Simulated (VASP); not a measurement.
Set up this calculation in VASP 6.6.1, as the native input.

```yaml
Task: single point
Functional: r2SCAN
Potentials_or_basis: VASP PAW PBE potentials, release 64 (As, Ti_sv, Ce)
Cutoff: 520 eV
k_mesh: 6 × 6 × 3
Occupations: methfessel-paxton, width 0.0138 eV
Spin: no spin polarisation
Dipole_correction: no
Further_INCAR_settings: ALGO = Normal; EDIFF = 1e-06; NBANDS = 44
```

CeTiAs2:

```
CELL_PARAMETERS angstrom
3.99647 0.00000 0.00000
0.00000 3.99647 0.00000
0.00000 0.00000 10.14064
ATOMIC_POSITIONS crystal
As 0.25000 0.25000 0.65810
As 0.75000 0.75000 0.34190
As 0.75000 0.25000 0.00000
As 0.25000 0.75000 0.00000
Ti 0.75000 0.25000 0.50000
Ti 0.25000 0.75000 0.50000
Ce 0.25000 0.25000 0.23844
Ce 0.75000 0.75000 0.76156
```

The cell was built by a generator and needn't be a form met in nature.

These files were run (other wordings do the same):

POSCAR

```
CeTiAs2
1.0
    3.9964659300      0.0000000000      0.0000000000
    0.0000000000      3.9964659300      0.0000000000
    0.0000000000      0.0000000000     10.1406355700
As Ti Ce
4 2 2
Direct
    0.2500000000      0.2500000000      0.6581000000
    0.7500000000      0.7500000000      0.3419000000
    0.7500000000      0.2500000000      0.0000000000
    0.2500000000      0.7500000000      0.0000000000
    0.7500000000      0.2500000000      0.5000000000
    0.2500000000      0.7500000000      0.5000000000
    0.2500000000      0.2500000000      0.2384400000
    0.7500000000      0.7500000000      0.7615600000
```

INCAR.step1

```
SYSTEM = CeTiAs2
  ALGO = Normal
  EDIFF = 1E-4
  ENCUT = 520
  GGA = PE
  ISMEAR = 1
  LASPH = .TRUE.
  LCHARG = .FALSE.
  LREAL = .FALSE.
  LWAVE = .TRUE.
  NBANDS = 44
  NELM = 100
  PREC = Accurate
  SIGMA = 0.0138
```

INCAR.step2

```
SYSTEM = CeTiAs2
  ALGO = Normal
  EDIFF = 1E-6
  ENCUT = 520
  ISIF = 2
  ISMEAR = 1
  ISTART = 1
  LASPH = .TRUE.
  LCHARG = .FALSE.
  LMIXTAU = .TRUE.
  LREAL = .FALSE.
  LWAVE = .FALSE.
  METAGGA = R2SCAN
  NBANDS = 44
  NELM = 100
  PREC = Accurate
  SIGMA = 0.0138
```

KPOINTS

```
k-points
0
G
  6 6 3
  0 0 0
```

Potentials or basis: VASP PAW PBE potentials, release 64 (As, Ti_sv, Ce).

The run is started by

```console
$ cat potpaw_PBE.64/As/POTCAR potpaw_PBE.64/Ti_sv/POTCAR potpaw_PBE.64/Ce/POTCAR > POTCAR
$ cp INCAR.step1 INCAR
$ mpirun -np 1 vasp_std > vasp.out
$ cp INCAR.step2 INCAR
$ mpirun -np 1 vasp_std > vasp.out
```

Results of the run:

```
Pressure               : 4.5 GPa
Largest force          : 1.992 eV/Å
Band gap on the k mesh : none (metal or under the smearing width)
```

Caveat: the PAW data sets were made with another functional, which shifts forces and pressure a little; without U or exact exchange the f levels are misplaced, which can close gaps and shift moments and volumes.

Run time: 16 min on 1 thread of Intel(R) Xeon(R) Platinum 8488C (Sapphire Rapids), on a shared host, peak memory 0.38 GiB.
